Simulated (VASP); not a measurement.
# ThB4Mo (a cell with a defect) in VASP: single point with r2SCAN

Aim: the single point of ThB4Mo (a cell with a defect) with r2SCAN.

Program: VASP 6.6.1. These are calculated values, not measurements. Logs are shortened: lines on timing, memory, paths and dates and some standing lists are left out, and cuts for length are marked.

**1. The structure**

The cell holds a defect, 12 atoms: a = 6.364 Å, b = 6.354 Å, c = 3.870 Å, α = 90.23°, β = 91.70°, γ = 104.52°.

The cell was built by a generator and needn't be a form met in nature.

**2. Single point, r2SCAN**

File POSCAR:

```
ThB4Mo
1.0
    3.8959020000      5.0318900000      0.0937890000
    3.8879530000     -5.0257320000      0.0129560000
   -0.0538080000     -0.0315610000     -3.8692470000
B Mo Th
8 2 2
Direct
    0.3751640000      0.3750420000      0.4256280000
    0.6384230000      0.6252920000      0.4843780000
    0.8303100000      0.8176750000      0.9892410000
    0.0717520000      0.8919260000      0.4910470000
    0.3748890000      0.0659110000      0.4600540000
    0.6055230000      0.9238000000      0.5167250000
    0.0807320000      0.4090390000      0.4904580000
    0.9303510000      0.6088420000      0.5312670000
    0.1749030000      0.1618080000      0.0342490000
    0.9083790000      0.0966130000      0.5092180000
    0.3082910000      0.6956620000      0.0112540000
    0.6968360000      0.2937110000      0.0262710000
```

File INCAR.step1:

```
SYSTEM = ThB4Mo
PREC     = Accurate       ! precision mode
ENCUT    = 520            ! plane-wave cutoff, eV
ISMEAR   = 1              ! smearing method
SIGMA    = 0.28           ! smearing width, eV
LREAL    = .FALSE.        ! projectors in reciprocal space
LASPH    = .TRUE.         ! aspherical terms in the spheres
NELM     = 100            ! most SCF steps
NBANDS   = 50             ! bands
GGA      = PE             ! functional
ALGO     = Normal         ! electronic algorithm
EDIFF    = 1E-4           ! SCF threshold, eV
LWAVE    = .TRUE.         ! write WAVECAR
LCHARG   = .FALSE.        ! write CHGCAR
```

File INCAR.step2:

```
SYSTEM = ThB4Mo
PREC     = Accurate       ! precision mode
ENCUT    = 520            ! plane-wave cutoff, eV
EDIFF    = 1E-7           ! SCF threshold, eV
ISMEAR   = 1              ! smearing method
SIGMA    = 0.28           ! smearing width, eV
LREAL    = .FALSE.        ! projectors in reciprocal space
LASPH    = .TRUE.         ! aspherical terms in the spheres
NELM     = 100            ! most SCF steps
ALGO     = Normal         ! electronic algorithm
ISIF     = 2              ! what is computed and relaxed
LWAVE    = .FALSE.        ! write WAVECAR
LCHARG   = .FALSE.        ! write CHGCAR
METAGGA  = R2SCAN         ! meta-GGA
LMIXTAU  = .TRUE.       
NBANDS   = 50             ! bands
ISTART   = 1
```

File KPOINTS:

```
regular mesh
0
G
  3 3 5
  0 0 0
```

Potentials or basis: VASP PAW PBE potentials, release 64 (B, Mo_sv, Th).

Run with:

```sh
$ cat potpaw_PBE.64/B/POTCAR potpaw_PBE.64/Mo_sv/POTCAR potpaw_PBE.64/Th/POTCAR > POTCAR
$ cp INCAR.step1 INCAR
$ mpirun -np 1 vasp_std > vasp.out
$ cp INCAR.step2 INCAR
$ mpirun -np 1 vasp_std > vasp.out
```

OUTCAR:

```text
SYSTEM = ThB4Mo
   PREC = Accurate
   ENCUT = 520
   EDIFF = 1E-7
   ISMEAR = 1
   LREAL = .FALSE.
   LASPH = .TRUE.
   NELM = 100
   ISIF = 2
   METAGGA = R2SCAN
   ISTART = 1

 ion  position               nearest neighbor table
   1  0.375  0.375  0.426-   7 1.96   5 1.97   2 2.01   9 2.18  11 2.71  12 2.75
   2  0.638  0.625  0.484-   8 1.89   6 1.96   1 2.01  12 2.85  11 2.87
   3  0.830  0.818  0.989-  10 2.55  10 2.63   9 2.68
   4  0.072  0.892  0.491-   8 1.81  10 1.86   5 1.98   9 2.45   9 2.67  11 2.89  11 2.94
   5  0.375  0.066  0.460-   6 1.91   1 1.97   4 1.98   9 2.23   9 2.73  12 2.80  11 2.86
   6  0.606  0.924  0.517-   5 1.91   2 1.96  10 1.97  11 2.81  11 2.86  12 2.98
   7  0.081  0.409  0.490-   8 1.78   1 1.96  10 2.02   9 2.54   9 2.77  11 2.78  11 2.82  12 2.93

   8  0.930  0.609  0.531-   7 1.78   4 1.81   2 1.89  12 2.89  12 2.93  11 2.93
   9  0.175  0.162  0.034-   1 2.18   5 2.23   4 2.45  10 2.50   7 2.54  10 2.57   4 2.67   3 2.68
                             5 2.73   7 2.77  12 3.22  11 3.28  11 3.29  12 3.35
  10  0.908  0.097  0.509-   4 1.86   6 1.97   7 2.02   9 2.50   3 2.55   9 2.57   3 2.63  12 2.75
                            12 2.89
  11  0.308  0.696  0.011-   1 2.71   7 2.78   6 2.81   7 2.82   5 2.86   6 2.86   2 2.87   4 2.89
                             8 2.93   4 2.94   9 3.28   9 3.29
  12  0.697  0.294  0.026-   1 2.75  10 2.75   5 2.80   2 2.85   8 2.89  10 2.89   7 2.93   8 2.93
                             6 2.98   9 3.22   9 3.35

  LATTYP: Found a triclinic cell.
 ALAT       =     7.3497659502
 B/A-ratio  =     0.5265133415
 C/A-ratio  =     0.8645281657
 COS(alpha) =     0.0040960204
 COS(beta)  =     0.2192961124
 COS(gamma) =     0.5007999153

  Lattice vectors:

 A1 = (   3.8420940000,   5.0003290000,  -3.7754580000)
 A2 = (  -0.0538080000,  -0.0315610000,  -3.8692470000)
 A3 = (  -3.8879530000,   5.0257320000,  -0.0129560000)

Analysis of symmetry for initial positions (statically):
=====================================================================
 Subroutine PRICEL returns:
 Original cell was already a primitive cell.

 Routine SETGRP: Setting up the symmetry group for a
 triclinic supercell.

 Subroutine GETGRP returns: Found  1 space group operations
 (whereof  1 operations were pure point group operations)
 out of a pool of  2 trial point group operations.

The static configuration has the point symmetry C_1 .

Analysis of symmetry for dynamics (positions and initial velocities):
=====================================================================
 Subroutine PRICEL returns:
 Original cell was already a primitive cell.

 Routine SETGRP: Setting up the symmetry group for a
 triclinic supercell.

 Subroutine GETGRP returns: Found  1 space group operations
 (whereof  1 operations were pure point group operations)
 out of a pool of  2 trial point group operations.

The dynamic configuration has the point symmetry C_1 .

 Subroutine INISYM returns: Found  1 space group operations
 (whereof  1 operations are pure point group operations),
 and found     1 'primitive' translations

----------------------------------------------------------------------------------------

                                     Primitive cell

  volume of cell :     151.4171

  direct lattice vectors                    reciprocal lattice vectors
     3.895902000  5.031890000  0.093789000     0.128428057  0.099346446 -0.002596353
     3.887953000 -5.025732000  0.012956000     0.128563166 -0.099520846 -0.000976094
    -0.053808000 -0.031561000 -3.869247000     0.003543533  0.002074877 -0.258514423

  length of vectors
     6.364492575  6.354079676  3.869749830     0.162389110  0.162584868  0.258547034

  position of ions in fractional coordinates (direct lattice)
     0.375164000  0.375042000  0.425628000
     0.638423000  0.625292000  0.484378000
     0.830310000  0.817675000  0.989241000
     0.071752000  0.891926000  0.491047000
     0.374889000  0.065911000  0.460054000
     0.605523000  0.923800000  0.516725000
     0.080732000  0.409039000  0.490458000
     0.930351000  0.608842000  0.531267000
     0.174903000  0.161808000  0.034249000
     0.908379000  0.096613000  0.509218000
     0.308291000  0.695662000  0.011254000
     0.696836000  0.293711000  0.026271000

  ion indices of the primitive-cell ions
   primitive index   ion index
                 1           1
                 2           2
                 3           3
                 4           4
                 5           5
                 6           6
                 7           7
                 8           8
                 9           9
                10          10
                11          11
                12          12

----------------------------------------------------------------------------------------

 KPOINTS: regular mesh

Automatic generation of k-mesh.
 Grid dimensions read from file:
 generate k-points for:    3    3    5

 Generating k-lattice:

  Cartesian coordinates                     Fractional coordinates (reciprocal lattice)
     0.042809352  0.033115482 -0.000865451     0.333333333  0.000000000  0.000000000
     0.042854389 -0.033173615 -0.000325365    -0.000000000  0.333333333  0.000000000
     0.000708707  0.000414975 -0.051702885     0.000000000  0.000000000  0.200000000

  Length of vectors
     0.054129703  0.054194956  0.051709407

  Shift w.r.t. Gamma in fractional coordinates (k-lattice)
     0.000000000  0.000000000  0.000000000

 Subroutine IBZKPT returns following result:
 ===========================================

 Found     23 irreducible k-points:

 Following reciprocal coordinates:
            Coordinates               Weight
  0.000000  0.000000  0.000000      1.000000
  0.333333 -0.000000 -0.000000      2.000000
 -0.000000  0.333333  0.000000      2.000000
  0.333333  0.333333 -0.000000      2.000000
 -0.333333  0.333333  0.000000      2.000000
 -0.000000  0.000000  0.200000      2.000000
[... 15 lines left out ...]
  0.333333 -0.333333  0.400000      2.000000
 -0.333333 -0.333333  0.400000      2.000000
   k-points           NKPTS =     23   k-points in BZ     NKDIM =     23   number of bands    NBANDS=     50
   number of dos      NEDOS =    301   number of ions     NIONS =     12
   total plane-waves  NPLWV =  69120
   dimension x,y,z NGX =    48 NGY =   48 NGZ =   30
   dimension x,y,z NGXF=    96 NGYF=   96 NGZF=   60
   ions per type =               8   2   2
   NGX,Y,Z   is equivalent  to a cutoff of  12.54, 12.56, 12.89 a.u.
   NGXF,Y,Z  is equivalent  to a cutoff of  25.08, 25.12, 25.78 a.u.
 SYSTEM =  ThB4Mo
   PREC   = accura    normal or accurate (medium, high low for compatibility)
   ISTART =      1    job   : 0-new  1-cont  2-samecut
   ICHARG =      0    charge: 1-file 2-atom 10-const
   ISPIN  =      1    spin polarized calculation?
   LNONCOLLINEAR =      F non collinear calculations
   LSORBIT =      F    spin-orbit coupling
   LASPH  =      T    aspherical Exc in radial PAW
   ENCUT  =  520.0 eV  38.22 Ry    6.18 a.u.  11.83 11.81  7.20*2*pi/ulx,y,z
   NELM   =    100;   NELMIN=  2; NELMDL=  0     # of ELM steps
   EDIFF  = 0.1E-06   stopping-criterion for ELM
   LREAL  =      F    real-space projection
   EDIFFG = 0.1E-05   stopping-criterion for IOM
   NSW    =      0    number of steps for IOM
   IBRION =     -1    ionic relax: 0-MD 1-quasi-New 2-CG
   NFREE  =      0    steps in history (QN), initial steepest desc. (CG)
   ISIF   =      2    stress and relaxation
   ISYM   =      2    0-nonsym 1-usesym 2-fastsym
   POTIM  = 0.5000    time-step for ionic-motion
   TEBEG  =    0.0;   TEEND  =   0.0 temperature during run
   PSTRESS=    0.0 pullay stress
   NELECT =      76.0000    total number of electrons
   NUPDOWN=      -1.0000    fix difference up-down
   EMIN   =  10.00;   EMAX   =-10.00  energy-range for DOS
   EFERMI =   0.00;   METHOD = LEGACY
   ISMEAR =     1;   SIGMA  =   0.28  broadening in eV -4-tet -1-fermi 0-gaus
   EFERMI_NEDOS =   21; number of points for ismear=-14 and -15
   IALGO  =     38    algorithm
   IMIX   =      4    mixing-type and parameters
     AMIX     =   0.40;   BMIX     =  1.00
     AMIX_MAG =   1.60;   BMIX_MAG =  1.00
  volume/ion in A,a.u.               =      12.62        85.15
  Fermi-wavevector in a.u.,A,eV,Ry     =   1.301031  2.458592 23.030337  1.692682
  Thomas-Fermi vector in A             =   2.432191
   LORBIT       =      0    0 simple, 1 ext, 2 COOP (PROOUT), +10 PAW based schemes
   METAGGA = R2SCAN    functional components
   LHFCALC =     F    Hartree Fock is set to
   AEXX    =    0.0000 exact exchange contribution
   IVDW    =     0    specifies the selected vdW correction
   LEPSILON=     F    determine dielectric tensor
   LRPA    =     F    only Hartree local field effects (RPA)
 non-spin polarized calculation
 Methfessel and Paxton  Order N= 1 SIGMA  =   0.28
  energy-cutoff  :      520.00
  volume of cell :      151.42
 maximum number of plane-waves:      4095
   NGX = 23   NGY = 23   NGZ = 15

 number of electron      76.0000001 magnetization

 Free energy of the ion-electron system (eV)
  ---------------------------------------------------
  ext. energy  EPLUGINS =         0.00000000
  ---------------------------------------------------
  free energy    TOTEN  =      -253.66537783 eV

  energy without entropy =     -253.67203027  energy(sigma->0) =     -253.66759531

 E-fermi :   8.4782     XC(G=0): -12.7025

 val. band max:        8.4623462831   @ k =   0.3333   0.0000   0.2000
 cond. band min:       8.4875691924   @ k =  -0.3333   0.3333   0.4000
 fundamental gap:      0.0252229093
 Fermi energy:         8.4781729394

 k-point     1 :       0.0000    0.0000    0.0000
  band No.  band energies     occupation
      1     -54.1884      2.00000
      2     -53.5833      2.00000
      3     -31.9228      2.00000
      4     -31.8842      2.00000
      5     -28.0245      2.00000
      6     -27.8247      2.00000
[... 42 lines left out ...]
     49      11.4105     -0.00000
     50      11.6446     -0.00000
[... 1164 lines left out ...]
     49      11.4383     -0.00000
     50      11.5360     -0.00000

------------------------ aborting loop because EDIFF is reached ----------------------------------------

  FORCE on cell =-STRESS in cart. coord.  units (eV):
  Direction    XX          YY          ZZ          XY          YZ          ZX
  --------------------------------------------------------------------------------------
  -------------------------------------------------------------------------------------
  Total       -0.9930037     -0.4907031      0.5688704      0.6374445     -1.5983742     -0.9502599
  in kB      -10.5071863     -5.1922353      6.0193408      6.7449378    -16.9127428    -10.0549049
  external PRESSURE =      -3.2266936 kB  Pullay stress =       0.0000000 kB

 VOLUME and BASIS-vectors are now :
 -----------------------------------------------------------------------------
  energy-cutoff  :      520.00
  volume of cell :      151.42
      direct lattice vectors                 reciprocal lattice vectors
     3.895902000  5.031890000  0.093789000     0.128428057  0.099346446 -0.002596353
     3.887953000 -5.025732000  0.012956000     0.128563166 -0.099520846 -0.000976094
    -0.053808000 -0.031561000 -3.869247000     0.003543533  0.002074877 -0.258514423

 POSITION                                       TOTAL-FORCE (eV/Angst)
 -----------------------------------------------------------------------------------
      2.89685     -0.01051     -1.60681         0.667403      0.136303     -2.162418
      4.89228      0.05464     -1.80620         0.017710      0.042810      0.156948
      6.36066      0.03739     -3.73915        -0.549858      0.454281      0.247542
      3.72088     -4.13703     -1.88170         0.724722      5.231912      0.194014
      1.69204      1.54063     -1.74405        -0.872697      0.425612     -1.536431
      5.92295     -1.61215     -1.93058        -3.123625     -1.817724      0.093113
      1.87846     -1.66497     -1.88483         1.752300     -0.256886     -0.226773
      5.96312      1.60478     -1.96046         1.273468     -0.423836      0.217148
      1.30866      0.06581     -0.11402        -1.257357     -0.130911      2.310378
      3.88718      4.06924     -1.88384        -0.258828     -1.184990     -0.712612
      3.90517     -1.94528     -0.00562         0.607166     -0.294703      0.546492
      3.85533      2.02946     -0.03249         1.019595     -2.181869      0.872600
 -----------------------------------------------------------------------------------
    total drift:                                0.000002      0.000456     -0.000297

  FREE ENERGIE OF THE ION-ELECTRON SYSTEM (eV)
  ---------------------------------------------------
  free  energy   TOTEN  =      -253.6653778299 eV

  energy  without entropy=     -253.6720302720  energy(sigma->0) =     -253.66759531
```

Wall time 8.3 min (1 thread of AMD EPYC 9R45 (Zen 5), shared host); peak memory 0.34 GiB.

Results:

| Item | Value |
| --- | --- |
| Free energy | -253.6654 eV |
| Pressure | -0.3 GPa |
| Largest force | 5.285 eV/Å |
| Band gap on the k mesh | none (metal or under the smearing width) |

Forces in eV/Å, atoms in the order of the input:
```
B    0.667  0.136 -2.162
B    0.018  0.043  0.157
B   -0.550  0.454  0.248
B    0.725  5.232  0.194
B   -0.873  0.426 -1.536
B   -3.124 -1.818  0.093
B    1.752 -0.257 -0.227
B    1.273 -0.424  0.217
Mo  -1.257 -0.131  2.310
Mo  -0.259 -1.185 -0.713
Th   0.607 -0.295  0.546
Th   1.020 -2.182  0.873
```

Caveat: the PAW data sets were made with another functional, which shifts forces and pressure a little; spin-orbit coupling is left out, which moves the levels of the heavy elements.
